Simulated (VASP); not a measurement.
OSZICAR of a VASP run on Zn₃₆O₃₅:

File OSZICAR:
```
       N       E                     dE             d eps       ncg     rms          rms(c)
DAV:   1    -0.398832405188E+03   -0.39883E+03   -0.23374E+01   960   0.430E+01    0.104E+01
DAV:   2    -0.398657289973E+03    0.17512E+00   -0.11853E+01   932   0.142E+01    0.348E+00
DAV:   3    -0.398689459963E+03   -0.32170E-01   -0.94146E-01  1024   0.422E+00    0.197E+00
DAV:   4    -0.398694461648E+03   -0.50017E-02   -0.17602E-01   872   0.956E-01    0.111E+00
DAV:   5    -0.398689264283E+03    0.51974E-02   -0.52803E-03  1120   0.473E-01    0.661E-01
DAV:   6    -0.398687570502E+03    0.16938E-02   -0.43446E-03   984   0.225E-01    0.408E-01
DAV:   7    -0.398687057106E+03    0.51340E-03   -0.12349E-03   920   0.152E-01    0.238E-01
DAV:   8    -0.398686941999E+03    0.11511E-03   -0.78330E-04   880   0.750E-02    0.145E-01
DAV:   9    -0.398686868847E+03    0.73151E-04   -0.25961E-05   632   0.112E-01    0.854E-02
DAV:  10    -0.398686846176E+03    0.22671E-04   -0.73596E-05   872   0.516E-02    0.492E-02
DAV:  11    -0.398686841568E+03    0.46083E-05   -0.56149E-05   808   0.245E-02
   1 F= -.39868684E+03 E0= -.39868684E+03  d E =-.193036E-12
```

Which electronic solver shows in the log?

It is blocked Davidson (ALGO = Normal, or the opening steps of other solvers). The INCAR had ALGO = Normal.

Can the final energy be trusted as converged?

The run converged. It stopped with EDIFF = 1E-5, NELM = 50 (HSE06 screened hybrid, plane waves, VASP's PBE PAW potentials (set 64)).  The supercell is sampled at Γ alone, which is coarse: total energies, pressure and levels can be off, energies of defects by several tenths of an eV.

The cell is a supercell of wurtzite ZnO with one neutral oxygen vacancy. The cell's shape comes from a PBE relaxation. The run is not spin-polarised, so no state with unpaired spins was tried.
